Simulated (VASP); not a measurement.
# SrHfN2 (P4/mmm) in VASP: further runs

Runs on SrHfN2. Level: PBE. Tasks: single point.

Program: VASP 6.6.1. These are calculated values, not measurements. Logs are shortened: lines on timing, memory, paths and dates and some standing lists are left out, and cuts for length are marked.

### 1 The cell of the first run

Symmetry: P4/mmm, No. 123, tetragonal system. Conventional cell: a = 3.448 Å, b = 3.448 Å, c = 4.801 Å, α = 90.00°, β = 90.00°, γ = 90.00°. Within 3.2 Å of Sr (site symmetry 4/mmm) lie 6 N at 2.40 to 2.44 Å. Within 3.2 Å of N (site symmetry 4/mmm) lie 2 Sr at 2.40 Å and 4 Hf at 2.44 Å. N (site symmetry 4/mmm) has 2 Hf at 2.40 Å and 4 Sr at 2.44 Å within 3.2 Å. Hf (site symmetry 4/mmm) has 6 N at 2.40 to 2.44 Å within 3.2 Å.

### 2 Single point, PBE

INCAR reads:

```
ALGO = Normal
EDIFF = 1E-6
ENCUT = 600
GGA = PE
GGA_COMPAT = False
ISIF = 2
ISMEAR = -1
LASPH = True
LCHARG = True
LELF = True
LREAL = False
LVHAR = True
LWAVE = False
NBANDS = 23
NELM = 120
PREC = Accurate
SIGMA = 0.02
```

KPOINTS reads:

```
k-points
0
Gamma
  2 2 2
```

POSCAR reads:

```
SrHfN2
1.0
    3.4477051202      0.0000000000      0.0000000000
    0.0000000000      3.4477051202      0.0000000000
    0.0000000000      0.0000000000      4.8007102497
Sr N Hf
1 2 1
Direct
    0.0000000000      0.0000000000      0.0000000000
    0.0000000000      0.0000000000      0.5000000000
    0.5000000000      0.5000000000      0.0000000000
    0.5000000000      0.5000000000      0.5000000000
```

Potentials or basis: VASP PAW PBE potentials, release 64 (Sr_sv, N, Hf_pv).

Started as:

```
$ cat potpaw_PBE.64/Sr_sv/POTCAR potpaw_PBE.64/N/POTCAR potpaw_PBE.64/Hf_pv/POTCAR > POTCAR
$ mpirun -np 1 vasp_std > vasp.out
```

OUTCAR:

```text
EDIFF = 1E-6
   ENCUT = 600
   GGA = PE
   ISIF = 2
   ISMEAR = -1
   LASPH = True
   LREAL = False
   NELM = 120
   PREC = Accurate

 ion  position               nearest neighbor table
   1  0.000  0.000  0.000-   2 2.40   2 2.40   3 2.44   3 2.44   3 2.44   3 2.44   4 3.42   4 3.42
                             4 3.42   4 3.42   4 3.42   4 3.42   4 3.42   4 3.42
   2  0.000  0.000  0.500-   1 2.40   1 2.40   4 2.44   4 2.44   4 2.44   4 2.44
   3  0.500  0.500  0.000-   4 2.40   4 2.40   1 2.44   1 2.44   1 2.44   1 2.44
   4  0.500  0.500  0.500-   3 2.40   3 2.40   2 2.44   2 2.44   2 2.44   2 2.44   1 3.42   1 3.42
                             1 3.42   1 3.42   1 3.42   1 3.42   1 3.42   1 3.42

  LATTYP: Found a simple tetragonal cell.
 ALAT       =     3.4477051202
 C/A-ratio  =     1.3924364417

  Lattice vectors:

 A1 = (   3.4477051202,   0.0000000000,   0.0000000000)
 A2 = (   0.0000000000,   3.4477051202,   0.0000000000)
 A3 = (   0.0000000000,   0.0000000000,   4.8007102497)

Analysis of symmetry for initial positions (statically):
=====================================================================
 Subroutine PRICEL returns:
 Original cell was already a primitive cell.

 Routine SETGRP: Setting up the symmetry group for a
 simple tetragonal supercell.

 Subroutine GETGRP returns: Found 16 space group operations
 (whereof 16 operations were pure point group operations)
 out of a pool of 16 trial point group operations.

The static configuration has the point symmetry D_4h.

Analysis of symmetry for dynamics (positions and initial velocities):
=====================================================================
 Subroutine PRICEL returns:
 Original cell was already a primitive cell.

 Routine SETGRP: Setting up the symmetry group for a
 simple tetragonal supercell.

 Subroutine GETGRP returns: Found 16 space group operations
 (whereof 16 operations were pure point group operations)
 out of a pool of 16 trial point group operations.

The dynamic configuration has the point symmetry D_4h.

 Subroutine INISYM returns: Found 16 space group operations
 (whereof 16 operations are pure point group operations),
 and found     1 'primitive' translations

----------------------------------------------------------------------------------------

                                     Primitive cell

  volume of cell :      57.0645

  direct lattice vectors                    reciprocal lattice vectors
     3.447705120  0.000000000  0.000000000     0.290048007  0.000000000  0.000000000
     0.000000000  3.447705120  0.000000000     0.000000000  0.290048007  0.000000000
     0.000000000  0.000000000  4.800710250     0.000000000  0.000000000  0.208302511

  length of vectors
     3.447705120  3.447705120  4.800710250     0.290048007  0.290048007  0.208302511

  position of ions in fractional coordinates (direct lattice)
     0.000000000  0.000000000  0.000000000
     0.000000000  0.000000000  0.500000000
     0.500000000  0.500000000  0.000000000
     0.500000000  0.500000000  0.500000000

  ion indices of the primitive-cell ions
   primitive index   ion index
                 1           1
                 2           2
                 3           3
                 4           4

----------------------------------------------------------------------------------------

 KPOINTS: k-points

Automatic generation of k-mesh.
 Grid dimensions read from file:
 generate k-points for:    2    2    2

 Generating k-lattice:

  Cartesian coordinates                     Fractional coordinates (reciprocal lattice)
     0.145024004  0.000000000  0.000000000     0.500000000  0.000000000  0.000000000
     0.000000000  0.145024004  0.000000000     0.000000000  0.500000000  0.000000000
     0.000000000  0.000000000  0.104151256     0.000000000  0.000000000  0.500000000

  Length of vectors
     0.145024004  0.145024004  0.104151256

  Shift w.r.t. Gamma in fractional coordinates (k-lattice)
     0.000000000  0.000000000  0.000000000

 Subroutine IBZKPT returns following result:
 ===========================================

 Found      6 irreducible k-points:

 Following reciprocal coordinates:
            Coordinates               Weight
  0.000000  0.000000  0.000000      1.000000
  0.500000  0.000000  0.000000      2.000000
  0.500000  0.500000  0.000000      1.000000
  0.000000  0.000000  0.500000      1.000000
  0.500000  0.000000  0.500000      2.000000
  0.500000  0.500000  0.500000      1.000000
   k-points           NKPTS =      6   k-points in BZ     NKDIM =      6   number of bands    NBANDS=     23
   number of dos      NEDOS =    301   number of ions     NIONS =      4
   total plane-waves  NPLWV =  31360
   dimension x,y,z NGX =    28 NGY =   28 NGZ =   40
   dimension x,y,z NGXF=    56 NGYF=   56 NGZF=   80
   ions per type =               1   2   1
   NGX,Y,Z   is equivalent  to a cutoff of  13.50, 13.50, 13.85 a.u.
   NGXF,Y,Z  is equivalent  to a cutoff of  27.00, 27.00, 27.70 a.u.
 SYSTEM =  unknown system
   PREC   = accura    normal or accurate (medium, high low for compatibility)
   ISTART =      0    job   : 0-new  1-cont  2-samecut
   ICHARG =      2    charge: 1-file 2-atom 10-const
   ISPIN  =      1    spin polarized calculation?
   LNONCOLLINEAR =      F non collinear calculations
   LSORBIT =      F    spin-orbit coupling
   LASPH  =      T    aspherical Exc in radial PAW
   ENCUT  =  600.0 eV  44.10 Ry    6.64 a.u.   6.89  6.89  9.59*2*pi/ulx,y,z
   NELM   =    120;   NELMIN=  2; NELMDL= -5     # of ELM steps
   EDIFF  = 0.1E-05   stopping-criterion for ELM
   LREAL  =      F    real-space projection
   EDIFFG = 0.1E-04   stopping-criterion for IOM
   NSW    =      0    number of steps for IOM
   IBRION =     -1    ionic relax: 0-MD 1-quasi-New 2-CG
   NFREE  =      0    steps in history (QN), initial steepest desc. (CG)
   ISIF   =      2    stress and relaxation
   ISYM   =      2    0-nonsym 1-usesym 2-fastsym
   POTIM  = 0.5000    time-step for ionic-motion
   TEBEG  =    0.0;   TEEND  =   0.0 temperature during run
   PSTRESS=    0.0 pullay stress
   NELECT =      30.0000    total number of electrons
   NUPDOWN=      -1.0000    fix difference up-down
   EMIN   =  10.00;   EMAX   =-10.00  energy-range for DOS
   EFERMI =   0.00;   METHOD = LEGACY
   ISMEAR =    -1;   SIGMA  =   0.02  broadening in eV -4-tet -1-fermi 0-gaus
   EFERMI_NEDOS =   21; number of points for ismear=-14 and -15
   IALGO  =     38    algorithm
   IMIX   =      4    mixing-type and parameters
     AMIX     =   0.40;   BMIX     =  1.00
     AMIX_MAG =   1.60;   BMIX_MAG =  1.00
  volume/ion in A,a.u.               =      14.27        96.27
  Fermi-wavevector in a.u.,A,eV,Ry     =   1.321275  2.496848 23.752624  1.745769
  Thomas-Fermi vector in A             =   2.451041
   LORBIT       =      0    0 simple, 1 ext, 2 COOP (PROOUT), +10 PAW based schemes
   GGA     = PE    functional components
   LHFCALC =     F    Hartree Fock is set to
   AEXX    =    0.0000 exact exchange contribution
   IVDW    =     0    specifies the selected vdW correction
   LEPSILON=     F    determine dielectric tensor
   LRPA    =     F    only Hartree local field effects (RPA)
 non-spin polarized calculation
  energy-cutoff  :      600.00
  volume of cell :       57.06
 maximum number of plane-waves:      1920
 NGX is ok and might be reduce to    28
   NGX = 13   NGY = 13   NGZ = 19

 number of electron      30.0000000 magnetization

 Free energy of the ion-electron system (eV)
  ---------------------------------------------------
  ext. energy  EPLUGINS =         0.00000000
  ---------------------------------------------------
  free energy    TOTEN  =       -30.70458403 eV

  energy without entropy =      -30.68235933  energy(sigma->0) =      -30.69347168

 E-fermi :   4.2150     XC(G=0): -11.3788

 val. band max:        4.1968734823   @ k =   0.5000   0.5000   0.0000
 cond. band min:       4.2443019244   @ k =   0.0000   0.0000   0.0000
 fundamental gap:      0.0474284421
 Fermi energy:         4.2149984717

 k-point     1 :       0.0000    0.0000    0.0000
  band No.  band energies     occupation
      1     -28.0686      2.00000
      2     -26.3518      2.00000
      3     -26.1900      2.00000
      4     -26.1900      2.00000
      5     -10.6451      2.00000
      6     -10.0378      2.00000
[... 15 lines left out ...]
     22       8.5370      0.00000
     23      13.2920      0.00000

 k-point     2 :       0.5000    0.0000    0.0000
  band No.  band energies     occupation
      1     -27.9800      2.00000
      2     -26.3799      2.00000
      3     -26.3315      2.00000
      4     -26.1658      2.00000
      5     -12.0509      2.00000
      6     -10.5407      2.00000
[... 15 lines left out ...]
     22      12.0333      0.00000
     23      12.4776      0.00000

 k-point     3 :       0.5000    0.5000    0.0000
  band No.  band energies     occupation
      1     -27.8808      2.00000
      2     -26.3557      2.00000
      3     -26.3557      2.00000
      4     -26.3140      2.00000
      5     -10.8873      2.00000
      6     -10.8873      2.00000
[... 15 lines left out ...]
     22      13.0597      0.00000
     23      13.0597      0.00000

 k-point     4 :       0.0000    0.0000    0.5000
  band No.  band energies     occupation
      1     -28.0842      2.00000
      2     -26.3335      2.00000
      3     -26.1893      2.00000
      4     -26.1893      2.00000
      5     -11.7050      2.00000
      6     -10.0405      2.00000
[... 15 lines left out ...]
     22      11.1856      0.00000
     23      12.6436      0.00000

 k-point     5 :       0.5000    0.0000    0.5000
  band No.  band energies     occupation
      1     -27.9638      2.00000
      2     -26.3969      2.00000
      3     -26.3446      2.00000
      4     -26.1654      2.00000
      5     -11.8934      2.00000
      6     -11.2501      2.00000
[... 15 lines left out ...]
     22      12.4530      0.00000
     23      12.7517      0.00000

 k-point     6 :       0.5000    0.5000    0.5000
  band No.  band energies     occupation
      1     -27.8762      2.00000
      2     -26.3545      2.00000
      3     -26.3545      2.00000
      4     -26.3251      2.00000
      5     -11.2991      2.00000
      6     -10.9021      2.00000
[... 15 lines left out ...]
     22      10.2815      0.00000
     23      14.1798      0.00000

------------------------ aborting loop because EDIFF is reached ----------------------------------------

  FORCE on cell =-STRESS in cart. coord.  units (eV):
  Direction    XX          YY          ZZ          XY          YZ          ZX
  --------------------------------------------------------------------------------------
  -------------------------------------------------------------------------------------
  Total       -0.4155709     -0.4155709      0.2614991     -0.0000000     -0.0000000      0.0000000
  in kB      -11.6678258    -11.6678258      7.3420114     -0.0000000     -0.0000000      0.0000000
  external PRESSURE =      -5.3312134 kB  Pullay stress =       0.0000000 kB

 VOLUME and BASIS-vectors are now :
 -----------------------------------------------------------------------------
  energy-cutoff  :      600.00
  volume of cell :       57.06
      direct lattice vectors                 reciprocal lattice vectors
     3.447705120  0.000000000  0.000000000     0.290048007  0.000000000  0.000000000
     0.000000000  3.447705120  0.000000000     0.000000000  0.290048007  0.000000000
     0.000000000  0.000000000  4.800710250     0.000000000  0.000000000  0.208302511

 POSITION                                       TOTAL-FORCE (eV/Angst)
 -----------------------------------------------------------------------------------
      0.00000      0.00000      0.00000         0.000000      0.000000      0.000000
      0.00000      0.00000      2.40036         0.000000      0.000000      0.000000
      1.72385      1.72385      0.00000         0.000000      0.000000      0.000000
      1.72385      1.72385      2.40036         0.000000      0.000000      0.000000
 -----------------------------------------------------------------------------------
    total drift:                                0.000000      0.000000      0.000000

  FREE ENERGIE OF THE ION-ELECTRON SYSTEM (eV)
  ---------------------------------------------------
  free  energy   TOTEN  =       -30.7045840291 eV

  energy  without entropy=      -30.6823593334  energy(sigma->0) =      -30.69347168
```

It took 20 s on 1 thread of Intel Xeon 8481C, shared host; peak memory 0.18 GiB.

What came out:

| Quantity | Value |
| --- | --- |
| Free energy | -30.7046 eV |
| Pressure | -0.5 GPa |
| Band gap on the k mesh | zero (bands 15 and 16 overlap by 0.06 eV) |

Levels at points of the mesh, in eV from the Fermi level:
```
           k point  band 13  band 14  band 15  band 16  band 17  band 18
(0.00, 0.00, 0.00)    -0.38    -0.03     0.03     0.03     2.55     2.55
(0.50, 0.00, 0.00)    -2.01    -1.77    -1.12     3.31     3.41     4.20
(0.50, 0.50, 0.00)    -0.02    -0.02    -0.02    -0.02     0.05     5.02
(0.00, 0.00, 0.50)    -1.14    -0.45    -0.45    -0.03     3.22     3.44
(0.50, 0.00, 0.50)    -2.97    -2.11    -1.99     4.32     4.47     4.56
(0.50, 0.50, 0.50)    -1.94    -0.92    -0.92     2.99     2.99     5.39
```

Caveat: the k points lie up to 0.91 Å⁻¹ apart, too coarse for converged energies, forces and pressures; spin-orbit coupling is left out, which moves the levels of the heavy elements.

### 3 Single point, PBE

INCAR reads:

```
ALGO     = Normal         # electronic algorithm
EDIFF    = 1E-6           # SCF threshold, eV
ENCUT    = 600            # plane-wave cutoff, eV
GGA      = PE             # functional
GGA_COMPAT= F            
ISIF     = 2              # what is computed and relaxed
ISMEAR   = 0              # smearing method
LASPH    = T              # aspherical terms in the spheres
LCHARG   = F              # write CHGCAR
LREAL    = F              # projectors in reciprocal space
LWAVE    = F              # write WAVECAR
NBANDS   = 23             # bands
NELM     = 120            # most SCF steps
PREC     = Accurate       # precision mode
SIGMA    = 0.001          # smearing width, eV
```

KPOINTS reads:

```
k-points
0
Gamma
  6 6 4
```

POSCAR is that of step 2.

Potentials or basis: VASP PAW PBE potentials, release 64 (Sr_sv, N, Hf_pv).

Started as:

```
$ cat potpaw_PBE.64/Sr_sv/POTCAR potpaw_PBE.64/N/POTCAR potpaw_PBE.64/Hf_pv/POTCAR > POTCAR
$ mpirun -np 1 vasp_std > vasp.out
```

Run time: 36 s. Hardware: 1 thread of Intel Xeon 8481C, shared host; peak memory 0.21 GiB.

The run converged. Its results:

```
Free energy            : -31.5391 eV
Pressure               : 1.7 GPa
Band gap on the k mesh : zero (bands 15 and 16 overlap by 0.59 eV)
```

Stress tensor (GPa, compression positive):
```
1.52 0.00 0.00
0.00 1.52 0.00
0.00 0.00 2.02
```

Levels at points of the mesh, in eV from the Fermi level:
| k point | band 13 | band 14 | band 15 | band 16 | band 17 | band 18 |
| --- | --- | --- | --- | --- | --- | --- |
| (0.00, 0.00, 0.00) | -1.11 | -0.34 | 0.23 | 0.23 | 2.01 | 2.01 |
| (0.50, 0.00, 0.00) | -2.02 | -1.58 | -1.57 | 2.78 | 2.78 | 3.40 |
| (0.50, 0.50, 0.00) | -0.48 | -0.48 | -0.36 | 0.15 | 0.15 | 4.45 |
| (0.00, 0.00, 0.50) | -1.86 | -0.85 | -0.36 | -0.36 | 2.73 | 3.02 |
| (0.50, 0.00, 0.50) | -3.33 | -2.08 | -2.00 | 3.48 | 3.98 | 4.00 |
| (0.50, 0.50, 0.50) | -2.34 | -0.97 | -0.97 | 2.68 | 2.68 | 4.54 |

Caveat: spin-orbit coupling is left out, which moves the levels of the heavy elements.

The gap in the log of VASP goes by the Fermi energy; the results here count the filled bands.